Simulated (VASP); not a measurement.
# AlSiB (P4/mmm) in VASP: notebook, part 2 of 2

VASP 6.6.1.

## 3. Relaxation of cell and atoms, PBE (random cell by space group and Wyckoff sites (P4/mmm, No. 123))

File INCAR:

```
  PREC = Accurate
  ENCUT = 600
  EDIFF = 1E-6
  ISMEAR = 0
  SIGMA = 0.1
  LREAL = False
  LASPH = True
  NELM = 100
  ALGO = Fast
  ISIF = 3
  LWAVE = False
  LCHARG = False
  GGA = PE
  IBRION = 2
  NSW = 100
  EDIFFG = -0.01
```

File KPOINTS:

```
regular mesh
0
Gamma
  16 16 10
```

File POSCAR:

```
AlSiB
1.0
    2.9895534206      0.0000000000      0.0000000000
    0.0000000000      2.9895534206      0.0000000000
    0.0000000000      0.0000000000      5.0875083319
Al Si B
1 1 1
Direct
    0.0000000000      0.0000000000      0.0000000000
    0.0000000000      0.0000000000      0.5000000000
    0.5000000000      0.5000000000      0.5000000000
```

Potentials or basis: VASP PAW PBE potentials, release 64 (Al, Si, B).

Launch:

```
> cat potpaw_PBE.64/Al/POTCAR potpaw_PBE.64/Si/POTCAR potpaw_PBE.64/B/POTCAR > POTCAR
> mpirun -np 1 vasp_std > vasp.out
```

OUTCAR:

```text
PREC = Accurate
   ENCUT = 600
   EDIFF = 1E-6
   ISMEAR = 0
   LREAL = False
   LASPH = True
   NELM = 100
   ISIF = 3
   GGA = PE
   IBRION = 2
   NSW = 100
   EDIFFG = -0.01

 ion  position               nearest neighbor table
   1  0.000  0.000  0.000-   2 2.54   2 2.54
   2  0.000  0.000  0.500-   3 2.11   3 2.11   3 2.11   3 2.11   1 2.54   1 2.54
   3  0.500  0.500  0.500-   2 2.11   2 2.11   2 2.11   2 2.11

  LATTYP: Found a simple tetragonal cell.
 ALAT       =     2.9895534206
 C/A-ratio  =     1.7017619745

  Lattice vectors:

 A1 = (   2.9895534206,   0.0000000000,   0.0000000000)
 A2 = (   0.0000000000,   2.9895534206,   0.0000000000)
 A3 = (   0.0000000000,   0.0000000000,   5.0875083319)

Analysis of symmetry for initial positions (statically):
=====================================================================
 Subroutine PRICEL returns:
 Original cell was already a primitive cell.

 Routine SETGRP: Setting up the symmetry group for a
 simple tetragonal supercell.

 Subroutine GETGRP returns: Found 16 space group operations
 (whereof 16 operations were pure point group operations)
 out of a pool of 16 trial point group operations.

The static configuration has the point symmetry D_4h.

Analysis of symmetry for dynamics (positions and initial velocities):
=====================================================================
 Subroutine PRICEL returns:
 Original cell was already a primitive cell.

 Routine SETGRP: Setting up the symmetry group for a
 simple tetragonal supercell.

 Subroutine GETGRP returns: Found 16 space group operations
 (whereof 16 operations were pure point group operations)
 out of a pool of 16 trial point group operations.

The dynamic configuration has the point symmetry D_4h.

 Subroutine INISYM returns: Found 16 space group operations
 (whereof 16 operations are pure point group operations),
 and found     1 'primitive' translations

----------------------------------------------------------------------------------------

[... 136 lines left out ...]

 number of electron      10.0000000 magnetization

 Free energy of the ion-electron system (eV)
  ---------------------------------------------------
  ext. energy  EPLUGINS =         0.00000000
  ---------------------------------------------------
  free energy    TOTEN  =       -13.43411722 eV

  energy without entropy =      -13.42762500  energy(sigma->0) =      -13.43087111

------------------------ aborting loop because EDIFF is reached ----------------------------------------

  FORCE on cell =-STRESS in cart. coord.  units (eV):
  Direction    XX          YY          ZZ          XY          YZ          ZX
  --------------------------------------------------------------------------------------
  -------------------------------------------------------------------------------------
  Total       -0.0624510     -0.0624510      0.4041388      0.0000000      0.0000000     -0.0000000
  in kB       -2.2005564     -2.2005564     14.2404402      0.0000000      0.0000000     -0.0000000
  external PRESSURE =       3.2797758 kB  Pullay stress =       0.0000000 kB
[... 209 lines left out ...]
--------------------------------------- Ionic step        7  -------------------------------------------

 number of electron      10.0000000 magnetization

 Free energy of the ion-electron system (eV)
  ---------------------------------------------------
  ext. energy  EPLUGINS =         0.00000000
  ---------------------------------------------------
  free energy    TOTEN  =       -13.43625641 eV

  energy without entropy =      -13.42899102  energy(sigma->0) =      -13.43262372

 E-fermi :   6.1894     XC(G=0): -10.0704

 val. band max:        6.1711696033   @ k =   0.5000   0.1250   0.1000
 cond. band min:       6.1931913496   @ k =   0.3125   0.1250   0.3000
 fundamental gap:      0.0220217463
 Fermi energy:         6.1893658427

 k-point     1 :       0.0000    0.0000    0.0000
  band No.  band energies     occupation
      1      -6.4721      2.00000
      2       0.4698      2.00000
      3       0.6615      2.00000
      4       5.8657      2.00000
      5       5.8657      2.00000
      6      10.0557      0.00000
      7      11.2791      0.00000
      8      11.7996      0.00000
      9      14.6871      0.00000
[... 265 lines left out ...]
 k-point    24 :       0.5000    0.1250    0.0000
  band No.  band energies     occupation
      1      -2.9081      2.00000
      2      -2.1153      2.00000
      3       4.0731      2.00000
      4       4.0803      2.00000
      5       5.1518      2.00000
      6       5.4105      2.00000
      7       6.9956      0.00000
      8       8.7137      0.00000
      9      14.7961      0.00000

 [... further k-points ...]

------------------------ aborting loop because EDIFF is reached ----------------------------------------

  FORCE on cell =-STRESS in cart. coord.  units (eV):
  Direction    XX          YY          ZZ          XY          YZ          ZX
  --------------------------------------------------------------------------------------
  -------------------------------------------------------------------------------------
  Total        0.0153567      0.0153567      0.0112046      0.0000000      0.0000000     -0.0000000
  in kB        0.5380169      0.5380169      0.3925515      0.0000000      0.0000000     -0.0000000
  external PRESSURE =       0.4895284 kB  Pullay stress =       0.0000000 kB
[... 18 lines left out ...]
  FREE ENERGIE OF THE ION-ELECTRON SYSTEM (eV)
  ---------------------------------------------------
  free  energy   TOTEN  =       -13.4362564095 eV

  energy  without entropy=      -13.4289910221  energy(sigma->0) =      -13.43262372

 reached required accuracy - stopping structural energy minimisation
```

Run time: 4.6 min. Hardware: 1 thread of Intel Xeon Platinum 8488C (Sapphire Rapids), shared host; peak memory 0.29 GiB.

What came out:

* Free energy: -13.4363 eV
* Relaxed volume: 15.24 Å³/atom
* Relaxed cell: a = 2.983 Å, b = 2.983 Å, c = 5.140 Å, α = 90.00°, β = 90.00°, γ = 90.00°
* Space group after relaxing (to 0.05 Å): P4/mmm (No. 123)
* Energy gained by relaxing: 0.7 meV/atom
* Ionic steps: 7
* Pressure after relaxing: 0.0 GPa
* Band gap on the k mesh: none (metal or under the smearing width)

Step by step:
| step | energy change (eV) | largest force (eV/Å) | pressure (GPa) | volume (Å³) |
| --- | --- | --- | --- | --- |
| 1 | 0.0000 | 0.0000 | 0.33 | 45.47 |
| 2 | -0.0018 | 0.0000 | 0.06 | 45.67 |
| 3 | -0.0021 | 0.0000 | -0.11 | 45.81 |
| 4 | -0.0021 | 0.0000 | -0.10 | 45.80 |
| 5 | -0.0021 | 0.0000 | -0.08 | 45.79 |
| 6 | -0.0021 | 0.0000 | -0.09 | 45.80 |
| 7 | -0.0021 | 0.0000 | 0.05 | 45.73 |

Final structure:
```
Al Si B
1.0
     2.98269    0.00000    0.00000
     0.00000    2.98269    0.00000
     0.00000    0.00000    5.14037
Al Si B
1 1 1
Direct
  0.00000 0.00000 0.00000
  0.00000 0.00000 0.50000
  0.50000 0.50000 0.50000
```

Levels at points of the mesh, in eV from the Fermi level:
| k point | band 1 | band 2 | band 3 | band 4 | band 5 | band 6 | band 7 | band 8 | band 9 |
| --- | --- | --- | --- | --- | --- | --- | --- | --- | --- |
| (0.00, 0.00, 0.00) | -12.66 | -5.72 | -5.53 | -0.32 | -0.32 | 3.87 | 5.09 | 5.61 | 8.50 |
| (0.50, 0.00, 0.00) | -9.35 | -8.51 | -2.32 | -2.32 | -1.26 | -1.02 | 1.91 | 5.26 | 6.07 |
| (0.50, 0.50, 0.00) | -5.70 | -5.70 | -5.17 | -4.67 | -0.15 | 1.23 | 1.23 | 1.84 | 2.73 |
| (0.00, 0.00, 0.50) | -12.40 | -8.29 | -0.28 | -0.28 | -0.22 | 0.74 | 5.54 | 5.64 | 6.03 |
| (0.50, 0.00, 0.50) | -9.08 | -8.35 | -4.95 | -3.48 | 1.93 | 2.72 | 2.93 | 3.69 | 5.41 |
| (0.50, 0.50, 0.50) | -5.58 | -5.58 | -4.76 | -4.56 | -1.89 | -0.08 | -0.08 | 0.71 | 6.64 |

## 4. Single point, PBE (random cell by space group and Wyckoff sites (P4/mmm, No. 123))

File INCAR:

```
  PREC = Accurate
  ENCUT = 520
  EDIFF = 1E-6
  ISMEAR = 0
  SIGMA = 0.1
  LREAL = F
  LASPH = T
  NELM = 100
  ALGO = Normal
  ISIF = 2
  LWAVE = F
  LCHARG = F
  GGA = PE
  NBANDS = 12
```

File KPOINTS:

```
regular mesh
0
Gamma
  6 6 4
```

POSCAR is that of step 3.

Launch:

```
> cat potpaw_PBE.64/Al/POTCAR potpaw_PBE.64/Si/POTCAR potpaw_PBE.64/B/POTCAR > POTCAR
> mpirun -np 1 vasp_std > vasp.out
```

Run time: 13 s. Hardware: 1 thread of Intel Xeon Platinum 8488C (Sapphire Rapids), shared host; peak memory 0.16 GiB.

It converged, with:

```yaml
Free_energy: -13.3885 eV
Pressure: 0.0 GPa
Band_gap_on_the_k_mesh: none (metal or under the smearing width)
```

Levels at points of the mesh, in eV from the Fermi level:
| k point | band 3 | band 4 | band 5 | band 6 | band 7 | band 8 |
| --- | --- | --- | --- | --- | --- | --- |
| (0.00, 0.00, 0.00) | -5.56 | -0.43 | -0.43 | 3.71 | 4.98 | 5.59 |
| (0.50, 0.00, 0.00) | -2.39 | -2.25 | -1.17 | -1.05 | 1.81 | 5.10 |
| (0.50, 0.50, 0.00) | -5.32 | -4.76 | -0.27 | 1.30 | 1.30 | 1.78 |
| (0.00, 0.00, 0.50) | -0.38 | -0.38 | -0.06 | 0.80 | 5.45 | 5.58 |
| (0.50, 0.00, 0.50) | -5.02 | -3.51 | 1.84 | 2.73 | 3.05 | 3.81 |
| (0.50, 0.50, 0.50) | -4.90 | -4.64 | -2.01 | -0.11 | -0.11 | 0.64 |

## 5. Relaxation of cell and atoms, PBE (random cell by space group and Wyckoff sites (P4/mmm, No. 123))

File INCAR:

```
SYSTEM = AlSiB
  ALGO = Normal
  EDIFF = 1E-6
  EDIFFG = -0.04
  ENCUT = 600
  GGA = PE
  IBRION = 2
  ISIF = 3
  ISMEAR = 0
  LASPH = .TRUE.
  LCHARG = .FALSE.
  LREAL = .FALSE.
  LWAVE = .FALSE.
  NELM = 60
  NSW = 90
  PREC = Accurate
  SIGMA = 0.1
```

File KPOINTS:

```
k-points
0
G
  6 6 4
  0 0 0
```

File POSCAR:

```
AlSiB
1.0
    2.8321023700      0.0000000000      0.0000000000
    0.0000000000      2.8321023700      0.0000000000
    0.0000000000      0.0000000000      4.5867624200
Al Si B
1 1 1
Direct
    0.0000000000      0.0000000000      0.0000000000
    0.0000000000      0.0000000000      0.5000000000
    0.5000000000      0.5000000000      0.5000000000
```

Launch:

```
> cat potpaw_PBE.64/Al/POTCAR potpaw_PBE.64/Si/POTCAR potpaw_PBE.64/B/POTCAR > POTCAR
> mpirun -np 1 vasp_std > vasp.out
```

Run time: 24 s. Hardware: 1 thread of Intel Xeon Platinum 8488C (Sapphire Rapids), shared host; peak memory 0.16 GiB.

Results (log left out):

* Free energy: -13.3878 eV
* Relaxed volume: 15.13 Å³/atom
* Relaxed cell: a = 2.990 Å, b = 2.990 Å, c = 5.079 Å, α = 90.00°, β = 90.00°, γ = 90.00°
* Space group after relaxing (to 0.05 Å): P4/mmm (No. 123)
* Energy gained by relaxing: 234.5 meV/atom
* Ionic steps: 5
* Pressure after relaxing: 0.1 GPa
* Band gap on the k mesh: none (metal or under the smearing width)

Stress tensor (GPa, compression positive):
```
-0.02  0.00  0.00
 0.00 -0.02  0.00
 0.00  0.00  0.24
```

Step by step:
| step | energy change (eV) | largest force (eV/Å) | pressure (GPa) | volume (Å³) |
| --- | --- | --- | --- | --- |
| 1 | 0.0000 | 0.0000 | 29.70 | 36.79 |
| 2 | -0.5884 | 0.0000 | -7.25 | 50.21 |
| 3 | -0.7018 | 0.0000 | -0.05 | 45.34 |
| 4 | -0.7018 | 0.0000 | -0.38 | 45.52 |
| 5 | -0.7034 | 0.0000 | 0.07 | 45.40 |

Final structure:
```cif
data_structure
_symmetry_space_group_name_H-M 'P 1'
_symmetry_Int_Tables_number 1
_cell_length_a 2.9896
_cell_length_b 2.9896
_cell_length_c 5.0790
_cell_angle_alpha 90.000
_cell_angle_beta 90.000
_cell_angle_gamma 90.000
_cell_volume 45.40
loop_
_atom_site_label
_atom_site_type_symbol
_atom_site_fract_x
_atom_site_fract_y
_atom_site_fract_z
_atom_site_occupancy
Al1 Al 0.00000 0.00000 0.00000 1
Si1 Si 0.00000 0.00000 0.50000 1
B1 B 0.50000 0.50000 0.50000 1
```

Levels at points of the mesh, in eV from the Fermi level:
| k point | band 2 | band 3 | band 4 | band 5 | band 6 | band 7 | band 8 | band 9 |
| --- | --- | --- | --- | --- | --- | --- | --- | --- |
| (0.00, 0.00, 0.00) | -5.61 | -5.57 | -0.43 | -0.43 | 3.71 | 4.98 | 5.60 | 8.49 |
| (0.50, 0.00, 0.00) | -8.58 | -2.40 | -2.24 | -1.16 | -1.05 | 1.81 | 5.10 | 5.96 |
| (0.50, 0.50, 0.00) | -5.78 | -5.33 | -4.76 | -0.28 | 1.30 | 1.30 | 2.81 | 4.15 |
| (0.00, 0.00, 0.50) | -8.33 | -0.38 | -0.38 | -0.03 | 0.81 | 5.44 | 5.59 | 5.87 |
| (0.50, 0.00, 0.50) | -8.41 | -5.02 | -3.52 | 1.84 | 2.74 | 3.07 | 3.84 | 5.26 |
| (0.50, 0.50, 0.50) | -5.65 | -4.91 | -4.64 | -2.02 | -0.11 | -0.11 | 0.63 | 6.80 |

Caveat: the k mesh is coarse (spacing up to 0.37 Å⁻¹), so the values aren't converged; the volume moved by over 15 % at a fixed basis, so the end points are rough.

## 6. Single point, PBE (random cell by space group and Wyckoff sites (P4/mmm, No. 123))

File INCAR:

```
PREC     = Accurate       # precision mode
ENCUT    = 520            # plane-wave cutoff, eV
EDIFF    = 1E-7           # SCF threshold, eV
ISMEAR   = 0              # smearing method
SIGMA    = 0.1            # smearing width, eV
LREAL    = False          # projectors in reciprocal space
LASPH    = True           # aspherical terms in the spheres
NELM     = 100            # most SCF steps
ALGO     = Fast           # electronic algorithm
ISIF     = 2              # what is computed and relaxed
LWAVE    = False          # write WAVECAR
LCHARG   = False          # write CHGCAR
GGA      = PE             # functional
NBANDS   = 12             # bands
```

File KPOINTS:

```
regular mesh
0
Gamma
  6 6 4
```

POSCAR is that of step 5.

Potentials or basis: VASP PAW PBE potentials, release 64 (Al, Si, B).

Launch:

```
> cat potpaw_PBE.64/Al/POTCAR potpaw_PBE.64/Si/POTCAR potpaw_PBE.64/B/POTCAR > POTCAR
> mpirun -np 1 vasp_std > vasp.out
```

It took 12 s on 1 thread of Intel Xeon Platinum 8488C (Sapphire Rapids), shared host; peak memory 0.15 GiB.

It converged, with:

- Free energy: -12.6833 eV
- Pressure: 29.7 GPa
- Band gap on the k mesh: none (metal or under the smearing width)

Stress tensor (GPa, compression positive):
```
23.92  0.00  0.00
 0.00 23.92  0.00
 0.00  0.00 41.24
```

Levels at points of the mesh, in eV from the Fermi level:
```
           k point  band 1  band 2  band 3  band 4  band 5  band 6  band 7  band 8  band 9  band 10
(0.00, 0.00, 0.00)  -14.11   -6.51   -5.51   -0.45   -0.45    4.60    4.61    6.67    9.90     9.90
(0.50, 0.00, 0.00)  -10.45   -9.52   -2.85   -1.67   -1.66   -0.99    1.85    5.87    6.66     9.92
(0.50, 0.50, 0.00)   -6.71   -6.71   -5.49   -4.98   -0.34    1.77    1.77    1.78    3.84     3.84
(0.00, 0.00, 0.50)  -13.66   -9.56   -0.37   -0.37    0.95    1.50    5.24    6.41    7.52     7.75
(0.50, 0.00, 0.50)  -10.03   -9.22   -5.66   -4.51    1.91    3.28    4.15    5.27    6.11     8.30
(0.50, 0.50, 0.50)   -6.50   -6.50   -4.86   -4.73   -2.16   -0.50   -0.50    0.06    8.06     9.60
```

Caveat: the k mesh is coarse (spacing up to 0.37 Å⁻¹), so the values aren't converged; the pressure on the cell as given is tens of GPa.

## 7. Overview

| task | cell | k mesh | cutoff (eV) | mesh quality | gap on the mesh (eV) | pressure (GPa) | relaxed volume (Å³/atom) |
| --- | --- | --- | --- | --- | --- | --- | --- |
| single point | random cell by space group and Wyckoff sites (P4/mmm, No. 123) | 16 × 16 × 10 | 520 | not flagged | none | 0.0 | - |
| relaxation of cell and atoms | relaxed from: random cell by space group and Wyckoff sites (P4/mmm, No. 123) | 16 × 16 × 10 | 600 | not flagged | none | 0.0 | 15.24 |
| single point | random cell by space group and Wyckoff sites (P4/mmm, No. 123) | 6 × 6 × 4 | 520 | not flagged | none | 0.0 | - |
| relaxation of cell and atoms | relaxed from: random cell by space group and Wyckoff sites (P4/mmm, No. 123) | 6 × 6 × 4 | 600 | coarse | none | 0.1 | 15.13 |
| single point | random cell by space group and Wyckoff sites (P4/mmm, No. 123) | 6 × 6 × 4 | 520 | coarse | none | 29.7 | - |

Alike in all rows: level PBE; potentials or basis VASP PAW PBE potentials, release 64 (Al, Si, B); no spin polarisation; smearing gaussian 0.1 eV.

Caveats: some runs use coarse meshes; the volume moved by over 15 % at a fixed basis, so the end points are rough (some runs); the pressure on the cell as given is tens of GPa (some runs).

Absolute energies hang on the potentials; compare differences alone.
